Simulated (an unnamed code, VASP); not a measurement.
# K8Ca4Si11B30O75 (glassy 32SiO2-44B2O3-12CaO-12K2O (mol %)) in two plane-wave programs, part 2 of 2

One calculation is typed for both programs; each brings its own data sets. How far apart do they land? Of the first pair: The structure shown is the start of the unnamed-code relaxation below; VASP solves that cell, so the two are compared at the walk's first step.

VASP 6.6.1 and the unnamed code.

So far. Step 3 (VASP: single point, PBE, start cell, pair 1): The run ends at a pressure of -3.29 GPa, with forces up to 3.9 eV/Å.

### Step 4. Differences

Known differences besides the potentials themselves: the cutoff is 420 eV in the unnamed code and 520 eV in VASP (PREC = Accurate, projectors in real space). Total energies have different zeros and are not compared.

Forces on 10 of the 128 atoms, those with the largest forces and the largest differences (eV/Å; atoms numbered as in POSCAR):

| atom | unnamed code x, y, z | VASP x, y, z |
| --- | --- | --- |
| Si2 | -0.413, -0.661, -0.647 | -0.480, -0.611, -0.677 |
| Si4 | -2.648, -1.450, 1.660 | -2.652, -1.453, 1.643 |
| B14 | 0.459, -3.338, 1.170 | 0.426, -3.303, 1.209 |
| B21 | -0.826, 2.994, 0.838 | -0.816, 2.937, 0.819 |
| B41 | -1.563, 0.932, 3.275 | -1.528, 0.933, 3.229 |
| O79 | 3.320, 1.610, 1.113 | 3.320, 1.609, 1.114 |
| O85 | 1.649, 2.223, 2.670 | 1.654, 2.223, 2.689 |
| O95 | -0.987, 0.340, 0.876 | -0.998, 0.361, 0.951 |
| O107 | 0.627, -2.211, -2.798 | 0.629, -2.204, -2.778 |
| O117 | -0.201, 0.180, 0.262 | -0.158, 0.101, 0.275 |

The forces differ by 19 meV/Å r.m.s., which is 1.8 % of the r.m.s. force of 1.031 eV/Å (both taken over all components).

### Step 5. The unnamed code: relaxation, PBE

This run makes the geometry at which the two programs are then compared. The cell compared in this pair holds 1593.35 Å³, against 1651.50 Å³ for the pair before.

The structure compared here is the end of the unnamed-code relaxation.

This is the run of step 2 again, met here at its other cell.

### Step 6. VASP: single point, PBE, relaxed cell, pair 2

The same cell, functional, mesh and smearing now go to VASP, with its own data sets.

INCAR reads:

```
SYSTEM = K8Ca4Si11B30O75
PREC = Accurate
ENCUT = 600
EDIFF = 1E-06
NELM = 120
ISMEAR = -1
SIGMA = 0.05
LREAL = Auto
ALGO = Normal
GGA = PE
NBANDS = 448
LORBIT = 11
LWAVE = .FALSE.
LCHARG = .FALSE.
ISIF = 2
LASPH = .TRUE.
GGA_COMPAT = .FALSE.
EFERMI = MIDGAP
NCORE = 4
```

POSCAR reads:

```
K8Ca4Si11B30O75
1.0
   11.5796720000     -0.0432880000      0.0062570000
   -0.0432880000     11.9765020000      0.0993130000
    0.0062570000      0.0993130000     11.4900440000
Si B Ca K O
11 30 4 8 75
Direct
    0.0796700000      0.7227200000      0.9286800000
    0.3934900000      0.5250200000      0.1325600000
    0.0796000000      0.3410900000      0.8946000000
    0.1245700000      0.2643400000      0.3435700000
    0.9419900000      0.8593900000      0.3672400000
    0.7288100000      0.7563900000      0.8914700000
    0.0127100000      0.0461300000      0.0292300000
    0.0897600000      0.9924500000      0.6496000000
    0.5745600000      0.1065300000      0.9368700000
    0.8452600000      0.5421800000      0.5559900000
    0.5012200000      0.5452200000      0.6234600000
    0.2924000000      0.4683000000      0.5298400000
    0.0753600000      0.4560500000      0.4931900000
    0.7003900000      0.0525000000      0.3559600000
    0.7892200000      0.9841000000      0.9327800000
    0.7229500000      0.2719400000      0.3863000000
    0.3604200000      0.8729200000      0.4168600000
    0.6723000000      0.3643400000      0.5901000000
    0.4165200000      0.9854100000      0.7750900000
    0.8542800000      0.9787600000      0.7130200000
    0.5808100000      0.8593900000      0.7208800000
    0.1671900000      0.7794300000      0.3358000000
    0.9027700000      0.6189300000      0.7915700000
    0.3858400000      0.0523100000      0.5449400000
    0.5601600000      0.4956900000      0.8487800000
    0.7543900000      0.7031400000      0.3888000000
    0.0267100000      0.2843300000      0.1276400000
    0.8476200000      0.3847000000      0.2372100000
    0.7704500000      0.5786200000      0.1991900000
    0.1213600000      0.1285000000      0.8312100000
[... 92 atom lines left out ...]
    0.8325700000      0.7917400000      0.4225700000
    0.9476500000      0.1444400000      0.5404000000
    0.1742500000      0.4418500000      0.8704800000
    0.6648400000      0.2862800000      0.6883400000
    0.0380700000      0.3582000000      0.0280300000
    0.7655700000      0.6010000000      0.4579900000
```

KPOINTS reads:

```
Automatic mesh
0
Gamma
1 1 1
0 0 0
```

The projector-augmented-wave data sets are Si, B, Ca_sv, K_sv and O (PBE family, release 64).

On the command line:

```sh
$ mpirun -np 16 vasp_gam
```

Numbers of over 12 decimals in the logs are rounded to 6 here.

Log:

```text
[... set-up lines as in an earlier step ...]
 entering main loop
       N       E                     dE             d eps       ncg     rms          rms(c)
DAV:   1     0.781931329656E+04    0.78193E+04   -0.44728E+05   896   0.175E+03
DAV:   2    -0.283238631055E+03   -0.81026E+04   -0.77338E+04  1088   0.448E+02
DAV:   3    -0.104238869851E+04   -0.75915E+03   -0.75224E+03  1088   0.146E+02
DAV:   4    -0.106931736011E+04   -0.26929E+02   -0.26808E+02  1112   0.263E+01
[...]
DAV:  17    -0.965806007492E+03   -0.32270E-05   -0.11461E-04  1080   0.226E-02    0.139E-02
DAV:  18    -0.965806004760E+03    0.27319E-05   -0.15100E-05  1072   0.818E-03    0.661E-03
DAV:  19    -0.965806004299E+03    0.46100E-06   -0.48124E-06   960   0.628E-03
   1 F= -.96580600E+03 E0= -.96580600E+03  d E =-.894604E-16
```

Hardware: 16 MPI ranks of Intel Xeon 6975P-C (Granite Rapids), shared host.

OUTCAR, selected parts (step 6):

```text
  FREE ENERGIE OF THE ION-ELECTRON SYSTEM (eV)
  ---------------------------------------------------
  free  energy   TOTEN  =      -965.8060042992 eV

  energy  without entropy=     -965.8060042992  energy(sigma->0) =     -965.80600430

[... 1 further part left out ...]
```

The run ends at a pressure of 0.00 GPa, with forces up to 0.099 eV/Å.

### Step 7. Differences

What differs besides the data sets and the points named for the pairs above, as far as they apply: the cutoff is 420 eV in the unnamed code and 600 eV in VASP (PREC = Accurate, projectors in real space). Total energies have different zeros and are not compared.

Compared:

| quantity | unnamed code | VASP | difference |
| --- | --- | --- | --- |
| pressure (GPa) | 0.01 | 0.00 | +0.01 |
| gap on the k mesh (eV) | 3.822 | 3.830 | -0.007 |

Forces on 7 of the 128 atoms, those with the largest forces and the largest differences (eV/Å; atoms numbered as in POSCAR):

| atom | unnamed code x, y, z | VASP x, y, z |
| --- | --- | --- |
| Si2 | 0.002, 0.002, 0.007 | -0.064, 0.067, -0.033 |
| B12 | 0.002, 0.000, 0.005 | 0.002, -0.022, 0.054 |
| B40 | 0.004, 0.015, -0.007 | 0.053, 0.006, 0.012 |
| B41 | 0.000, 0.005, -0.016 | 0.001, -0.016, -0.096 |
| O85 | -0.001, -0.012, -0.011 | -0.004, -0.037, -0.047 |
| O94 | -0.006, -0.010, 0.007 | 0.036, 0.000, 0.055 |
| O117 | 0.007, 0.004, -0.009 | 0.047, -0.080, 0.029 |

The forces differ by 19 meV/Å r.m.s., which is 95.2 % of the r.m.s. force of 0.020 eV/Å (both taken over all components). A gap on the mesh is an upper bound, since the band edges may lie between its points.

### Step 8. Outcome

| Item | Value |
| --- | --- |
| r.m.s. force difference (single point, PBE, start cell, pair 1) | 1.8 % of the r.m.s. force |
| r.m.s. force difference (single point, PBE, relaxed cell, pair 2) | 19 meV/Å |

In words: The r.m.s. force difference is 19 meV/Å (single point, PBE, relaxed cell, pair 2), beyond the 12 meV/Å picked in this series as the mark of a large difference. What causes the difference of the single point, PBE, relaxed cell, pair 2 pair stays open here. How closely two codes agree says nothing of how well the functional describes the real material.

[Lines on the potential files, build, host, timing and source positions are cut from VASP's logs without a mark.]

[Logs are printed without paths, hosts, clocks, repeated set-up lines and the standing remarks that a program may print on its own settings, such as how far it seeks lower states.]

[Hosts, paths, dates, database ids (printed as entryN), source tags and the programs' standing remarks are cut or masked in the printed files.]

[VASP runs that did not converge can be left out without a line of their own.]
